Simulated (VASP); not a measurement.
A run of VASP 6.6.1 is set up as follows.

File INCAR:

```
PREC     = Accurate       # precision mode
ENCUT    = 520            # plane-wave cutoff, eV
EDIFF    = 1E-6           # SCF threshold, eV
ISMEAR   = -1             # smearing method
SIGMA    = 0.05           # smearing width, eV
LREAL    = False          # projectors in reciprocal space
LASPH    = True           # aspherical terms in the spheres
NELM     = 80             # most SCF steps
ALGO     = Fast           # electronic algorithm
ISIF     = 2              # what is computed and relaxed
LWAVE    = False          # write WAVECAR
LCHARG   = True           # write CHGCAR
GGA      = PS             # functional
LUSE_VDW = True         
IVDW_NL  = 2            
BPARAM   = 20.0         
CPARAM   = 0.0093       
LELF     = True           # ELF
```

Contents of KPOINTS:

```
regular mesh
0
Gamma
  8 8 5
```

Contents of POSCAR:

```
ZnHg2
1.0
    3.6452419600      0.0000000000      0.0000000000
    1.8106875600      3.1640344600      0.0000000000
    0.6091820000      0.4451605700      5.8260216200
Zn Hg
1 2
Direct
    0.5066880000      0.4851730000      0.0039760000
    0.8178300000      0.7901610000      0.2321560000
    0.1999110000      0.1924560000      0.7599290000
```

Potentials or basis: VASP PAW PBE potentials, release 64 (Zn, Hg).

Launch:

```bash
$ cat potpaw_PBE.64/Zn/POTCAR potpaw_PBE.64/Hg/POTCAR > POTCAR
$ mpirun -np 1 vasp_std > vasp.out
```

**Question.** What does it give for the pressure?

**Answer.** 8.6 GPa.

**Question.** Estimate the largest force.

**Answer.** 2.296 eV/Å.

**Question.** Predict the band gap on the k mesh.

**Answer.** None (metal or under the smearing width).

Forces on the atoms (eV/Å):
```
Zn   0.120  0.138 -0.352
Hg   0.004 -0.045  2.296
Hg  -0.124 -0.094 -1.944
```

Caveat: the PAW data sets were made with another functional, which shifts forces and pressure a little; pairwise dispersion overbinds metals, which lowers pressure and volume. Spin-orbit coupling is left out, which matters for the levels of Hg.

Run time: the VASP run behind this (3 atoms in its input) took 2.1 min of wall time on one MPI rank of Intel Xeon 6975P-C (Granite Rapids). The host was shared, so the time is rough.
